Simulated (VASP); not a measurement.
# CaBe (Pm-3m) in VASP: single point with PBEsol

Aim: the single point of CaBe with PBEsol.

Program: VASP 6.6.1. These are calculated values, not measurements. Logs are shortened: lines on timing, memory, paths and dates and some standing lists are left out, and cuts for length are marked.

## 1. The crystal as given

Symmetry: Pm-3m, No. 221, cubic system. Conventional cell: a = 3.622 Å, b = 3.622 Å, c = 3.622 Å, α = 90.00°, β = 90.00°, γ = 90.00°. Around Be (site symmetry m-3m) lie 8 Ca at 3.14 Å. Around Ca (site symmetry m-3m) lie 8 Be at 3.14 Å.

The cell was built by a generator and needn't be a form met in nature.

## 2. Single point, PBEsol

INCAR reads:

```
SYSTEM = CaBe
  ALGO = Fast
  EDIFF = 1E-7
  ENCUT = 520
  GGA = PS
  ISIF = 2
  ISMEAR = 0
  LASPH = .TRUE.
  LCHARG = .TRUE.
  LELF = .TRUE.
  LREAL = .FALSE.
  LVHAR = .TRUE.
  LWAVE = .FALSE.
  NBANDS = 13
  NELM = 80
  PREC = Accurate
  SIGMA = 0.1
```

KPOINTS reads:

```
k-points
0
G
  6 6 6
  0 0 0
```

POSCAR reads:

```
CaBe
1.0
    3.6215782200      0.0000000000      0.0000000000
    0.0000000000      3.6215782200      0.0000000000
    0.0000000000      0.0000000000      3.6215782200
Be Ca
1 1
Direct
    0.0000000000      0.0000000000      0.0000000000
    0.5000000000      0.5000000000      0.5000000000
```

Potentials or basis: VASP PAW PBE potentials, release 64 (Be, Ca_sv).

Command:

```console
$ cat potpaw_PBE.64/Be/POTCAR potpaw_PBE.64/Ca_sv/POTCAR > POTCAR
$ mpirun -np 1 vasp_std > vasp.out
```

OUTCAR:

```text
SYSTEM = CaBe
   EDIFF = 1E-7
   ENCUT = 520
   GGA = PS
   ISIF = 2
   ISMEAR = 0
   LASPH = .TRUE.
   LREAL = .FALSE.
   NELM = 80
   PREC = Accurate

 ion  position               nearest neighbor table
   1  0.000  0.000  0.000-
   2  0.500  0.500  0.500-

  LATTYP: Found a simple cubic cell.
 ALAT       =     3.6215782200

  Lattice vectors:

 A1 = (   3.6215782200,   0.0000000000,   0.0000000000)
 A2 = (   0.0000000000,   3.6215782200,   0.0000000000)
 A3 = (   0.0000000000,   0.0000000000,   3.6215782200)

Analysis of symmetry for initial positions (statically):
=====================================================================
 Subroutine PRICEL returns:
 Original cell was already a primitive cell.

 Routine SETGRP: Setting up the symmetry group for a
 simple cubic supercell.

 Subroutine GETGRP returns: Found 48 space group operations
 (whereof 48 operations were pure point group operations)
 out of a pool of 48 trial point group operations.

The static configuration has the point symmetry O_h .

Analysis of symmetry for dynamics (positions and initial velocities):
=====================================================================
 Subroutine PRICEL returns:
 Original cell was already a primitive cell.

 Routine SETGRP: Setting up the symmetry group for a
 simple cubic supercell.

 Subroutine GETGRP returns: Found 48 space group operations
 (whereof 48 operations were pure point group operations)
 out of a pool of 48 trial point group operations.

The dynamic configuration has the point symmetry O_h .

 Subroutine INISYM returns: Found 48 space group operations
 (whereof 48 operations are pure point group operations),
 and found     1 'primitive' translations

----------------------------------------------------------------------------------------

                                     Primitive cell

  volume of cell :      47.5000

  direct lattice vectors                    reciprocal lattice vectors
     3.621578220  0.000000000  0.000000000     0.276122712  0.000000000  0.000000000
     0.000000000  3.621578220  0.000000000     0.000000000  0.276122712  0.000000000
     0.000000000  0.000000000  3.621578220     0.000000000  0.000000000  0.276122712

  length of vectors
     3.621578220  3.621578220  3.621578220     0.276122712  0.276122712  0.276122712

  position of ions in fractional coordinates (direct lattice)
     0.000000000  0.000000000  0.000000000
     0.500000000  0.500000000  0.500000000

  ion indices of the primitive-cell ions
   primitive index   ion index
                 1           1
                 2           2

----------------------------------------------------------------------------------------

 KPOINTS: k-points

Automatic generation of k-mesh.
 Grid dimensions read from file:
 generate k-points for:    6    6    6

 Generating k-lattice:

  Cartesian coordinates                     Fractional coordinates (reciprocal lattice)
     0.046020452  0.000000000  0.000000000     0.166666667  0.000000000  0.000000000
     0.000000000  0.046020452  0.000000000     0.000000000  0.166666667  0.000000000
     0.000000000  0.000000000  0.046020452     0.000000000  0.000000000  0.166666667

  Length of vectors
     0.046020452  0.046020452  0.046020452

  Shift w.r.t. Gamma in fractional coordinates (k-lattice)
     0.000000000  0.000000000  0.000000000

 Subroutine IBZKPT returns following result:
 ===========================================

 Found     20 irreducible k-points:

 Following reciprocal coordinates:
            Coordinates               Weight
  0.000000  0.000000  0.000000      1.000000
  0.166667  0.000000  0.000000      6.000000
  0.333333  0.000000  0.000000      6.000000
  0.500000  0.000000  0.000000      3.000000
  0.166667  0.166667  0.000000     12.000000
  0.333333  0.166667  0.000000     24.000000
[... 12 lines left out ...]
  0.500000  0.500000  0.333333      6.000000
  0.500000  0.500000  0.500000      1.000000
   k-points           NKPTS =     20   k-points in BZ     NKDIM =     20   number of bands    NBANDS=     13
   number of dos      NEDOS =    301   number of ions     NIONS =      2
   total plane-waves  NPLWV =  21952
   dimension x,y,z NGX =    28 NGY =   28 NGZ =   28
   dimension x,y,z NGXF=    56 NGYF=   56 NGZF=   56
   ions per type =               1   1
   NGX,Y,Z   is equivalent  to a cutoff of  12.85, 12.85, 12.85 a.u.
   NGXF,Y,Z  is equivalent  to a cutoff of  25.71, 25.71, 25.71 a.u.
 SYSTEM =  CaBe
   PREC   = accura    normal or accurate (medium, high low for compatibility)
   ISTART =      0    job   : 0-new  1-cont  2-samecut
   ICHARG =      2    charge: 1-file 2-atom 10-const
   ISPIN  =      1    spin polarized calculation?
   LNONCOLLINEAR =      F non collinear calculations
   LSORBIT =      F    spin-orbit coupling
   LASPH  =      T    aspherical Exc in radial PAW
   ENCUT  =  520.0 eV  38.22 Ry    6.18 a.u.   6.73  6.73  6.73*2*pi/ulx,y,z
   NELM   =     80;   NELMIN=  2; NELMDL= -5     # of ELM steps
   EDIFF  = 0.1E-06   stopping-criterion for ELM
   LREAL  =      F    real-space projection
   EDIFFG = 0.1E-05   stopping-criterion for IOM
   NSW    =      0    number of steps for IOM
   IBRION =     -1    ionic relax: 0-MD 1-quasi-New 2-CG
   NFREE  =      0    steps in history (QN), initial steepest desc. (CG)
   ISIF   =      2    stress and relaxation
   ISYM   =      2    0-nonsym 1-usesym 2-fastsym
   POTIM  = 0.5000    time-step for ionic-motion
   TEBEG  =    0.0;   TEEND  =   0.0 temperature during run
   PSTRESS=    0.0 pullay stress
   NELECT =      12.0000    total number of electrons
   NUPDOWN=      -1.0000    fix difference up-down
   EMIN   =  10.00;   EMAX   =-10.00  energy-range for DOS
   EFERMI =   0.00;   METHOD = LEGACY
   ISMEAR =     0;   SIGMA  =   0.10  broadening in eV -4-tet -1-fermi 0-gaus
   EFERMI_NEDOS =   21; number of points for ismear=-14 and -15
   IALGO  =     68    algorithm
   IMIX   =      4    mixing-type and parameters
     AMIX     =   0.40;   BMIX     =  1.00
     AMIX_MAG =   1.60;   BMIX_MAG =  1.00
  volume/ion in A,a.u.               =      23.75       160.27
  Fermi-wavevector in a.u.,A,eV,Ry     =   1.034913  1.955703 14.572464  1.071046
  Thomas-Fermi vector in A             =   2.169232
   LORBIT       =      0    0 simple, 1 ext, 2 COOP (PROOUT), +10 PAW based schemes
   GGA     = PS    functional components
   LHFCALC =     F    Hartree Fock is set to
   AEXX    =    0.0000 exact exchange contribution
   IVDW    =     0    specifies the selected vdW correction
   LEPSILON=     F    determine dielectric tensor
   LRPA    =     F    only Hartree local field effects (RPA)
 non-spin polarized calculation
 RMM-DIIS sequential band-by-band and
 Gauss-broadening in eV      SIGMA  =   0.10
  energy-cutoff  :      520.00
  volume of cell :       47.50
 maximum number of plane-waves:      1328
 NGX is ok and might be reduce to    28
   NGX = 13   NGY = 13   NGZ = 13

 number of electron      12.0000005 magnetization

 Free energy of the ion-electron system (eV)
  ---------------------------------------------------
  ext. energy  EPLUGINS =         0.00000000
  ---------------------------------------------------
  free energy    TOTEN  =        -5.21026169 eV

  energy without entropy =       -5.19283122  energy(sigma->0) =       -5.20154646

 E-fermi :   2.2960     XC(G=0):  -8.6975

 val. band max:        2.2780906919   @ k =   0.3333   0.3333   0.1667
 cond. band min:       2.3483278404   @ k =   0.3333   0.3333   0.1667
 fundamental gap:      0.0702371485
 Fermi energy:         2.2959512663

 k-point     1 :       0.0000    0.0000    0.0000
  band No.  band energies     occupation
      1     -38.2439      2.00000
      2     -19.2679      2.00000
      3     -19.2679      2.00000
      4     -19.2679      2.00000
      5      -3.0618      2.00000
      6       3.9562      0.00000
      7       3.9562      0.00000
      8       6.0062      0.00000
      9       6.0062      0.00000
     10       6.0062      0.00000
     11       7.3486      0.00000
     12       7.3486      0.00000
     13       7.3486      0.00000

 k-point     2 :       0.1667    0.0000    0.0000
  band No.  band energies     occupation
      1     -38.2405      2.00000
      2     -19.3134      2.00000
      3     -19.2638      2.00000
      4     -19.2638      2.00000
      5      -2.7362      2.00000
      6       3.1561      0.00000
      7       4.1163      0.00000
      8       5.5283      0.00000
      9       5.5283      0.00000
     10       6.2659      0.00000
     11       7.3923      0.00000
     12       7.9999      0.00000
     13       7.9999      0.00000

 k-point     3 :       0.3333    0.0000    0.0000
  band No.  band energies     occupation
      1     -38.2337      2.00000
      2     -19.4031      2.00000
      3     -19.2554      2.00000
      4     -19.2554      2.00000
      5      -1.8145      2.00000
      6       1.4162      2.00000
      7       4.4874      0.00000
      8       4.9524      0.00000
      9       4.9524      0.00000
     10       7.2878      0.00000
     11       7.4820      0.00000
     12       9.1492      0.00000
     13       9.1492      0.00000
[... 241 lines left out ...]
 k-point    19 :       0.5000    0.5000    0.3333
  band No.  band energies     occupation
      1     -38.2072      2.00000
      2     -19.4035      2.00000
      3     -19.4035      2.00000
      4     -19.3575      2.00000
      5       1.0464      2.00000
      6       1.7818      2.00000
      7       1.7818      2.00000
      8       4.3171      0.00000
      9       5.6762      0.00000
     10       6.8145      0.00000
     11       6.8145      0.00000
     12       8.2759      0.00000
     13       9.0624      0.00000

 k-point    20 :       0.5000    0.5000    0.5000
  band No.  band energies     occupation
      1     -38.2040      2.00000
      2     -19.3974      2.00000
      3     -19.3974      2.00000
      4     -19.3974      2.00000
      5       1.6841      2.00000
      6       1.6841      2.00000
      7       1.6841      2.00000
      8       3.2529      0.00000
      9       7.1343      0.00000
     10       7.1343      0.00000
     11       7.1343      0.00000
     12       8.2942      0.00000
     13       8.2942      0.00000

------------------------ aborting loop because EDIFF is reached ----------------------------------------

  FORCE on cell =-STRESS in cart. coord.  units (eV):
  Direction    XX          YY          ZZ          XY          YZ          ZX
  --------------------------------------------------------------------------------------
  -------------------------------------------------------------------------------------
  Total       -1.0967762     -1.0967762     -1.0967762      0.0000000      0.0000000     -0.0000000
  in kB      -36.9943157    -36.9943157    -36.9943157      0.0000000      0.0000000     -0.0000000
  external PRESSURE =     -36.9943157 kB  Pullay stress =       0.0000000 kB

 VOLUME and BASIS-vectors are now :
 -----------------------------------------------------------------------------
  energy-cutoff  :      520.00
  volume of cell :       47.50
      direct lattice vectors                 reciprocal lattice vectors
     3.621578220  0.000000000  0.000000000     0.276122712  0.000000000  0.000000000
     0.000000000  3.621578220  0.000000000     0.000000000  0.276122712  0.000000000
     0.000000000  0.000000000  3.621578220     0.000000000  0.000000000  0.276122712

 POSITION                                       TOTAL-FORCE (eV/Angst)
 -----------------------------------------------------------------------------------
      0.00000      0.00000      0.00000         0.000000      0.000000      0.000000
      1.81079      1.81079      1.81079         0.000000      0.000000      0.000000
 -----------------------------------------------------------------------------------
    total drift:                                0.000000      0.000000      0.000000

  FREE ENERGIE OF THE ION-ELECTRON SYSTEM (eV)
  ---------------------------------------------------
  free  energy   TOTEN  =        -5.2102616905 eV

  energy  without entropy=       -5.1928312212  energy(sigma->0) =       -5.20154646
```

Run time: 15 s. Hardware: 1 thread of Intel Xeon 6975P-C (Granite Rapids), shared host; peak memory 0.15 GiB.

Results:

```
Free energy            : -5.2103 eV
Pressure               : -3.7 GPa
Band gap on the k mesh : none (metal or under the smearing width)
```

Caveat: the PAW data sets were made with another functional, which shifts forces and pressure a little.
